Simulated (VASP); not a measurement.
Level of theory: PBE GGA, VASP's PBE PAW potentials (set 64) (plane waves; VASP).

Input for VASP

POSCAR:
```
LiI(100) slab
1
    4.2567830000     0.0000000000     0.0000000000
    0.0000000000     4.2567830000     0.0000000000
    0.0000000000     0.0000000000    27.0400000000
Li I
4 4
Direct
  0.0000000000   0.5000000000   0.3423714687
  0.5000000000   0.0000000000   0.4364767144
  0.0000000000   0.5000000000   0.5635232856
  0.5000000000   0.0000000000   0.6576285313
  0.0000000000   0.5000000000   0.4456075529
  0.5000000000   0.0000000000   0.3293357698
  0.0000000000   0.5000000000   0.6706642302
  0.5000000000   0.0000000000   0.5543924471
```

KPOINTS:
```
Regular mesh
0
G
  5 5 1
```

### INCAR
```
LDIPOL = .TRUE.
ALGO = Normal   # blocked Davidson
EDIFF = 1E-6
DIPOL = 0.5 0.5 0.5
LASPH = .TRUE.   # aspherical one-centre terms
SIGMA = 0.05   # width (eV)
LCHARG = .FALSE.
LREAL = .FALSE.   # projection in real space or not
PREC = Normal
ENCUT = 450
LMAXMIX = 4   # l cut-off of mixed one-centre charges
ISMEAR = 0
LWAVE = .FALSE.
NELM = 100   # most electronic steps
GGA = PE   # PBE
IDIPOL = 3
LORBIT = 11   # lm-projected
LVHAR = .TRUE.
SYSTEM = LiI(100) slab
NELMIN = 4
```

POTCAR, in this order: Li_sv I (PBE.64 set). Program: vasp_std. Read from the step before: WAVECAR.

What will the output report for the number of irreducible k-points (NKPTS), largest plane-wave count, number of space-group operations, FFT grid (NGX, NGY, NGZ)?

```yaml
number of irreducible k-points (NKPTS): 6
largest_plane_wave_count: 10725
number_of_space_group_operations: 16
FFT grid (NGX, NGY, NGZ): 24 × 24 × 140
```

The cell is a thin slab with vacuum, built from LiI (rock salt): (100) face.
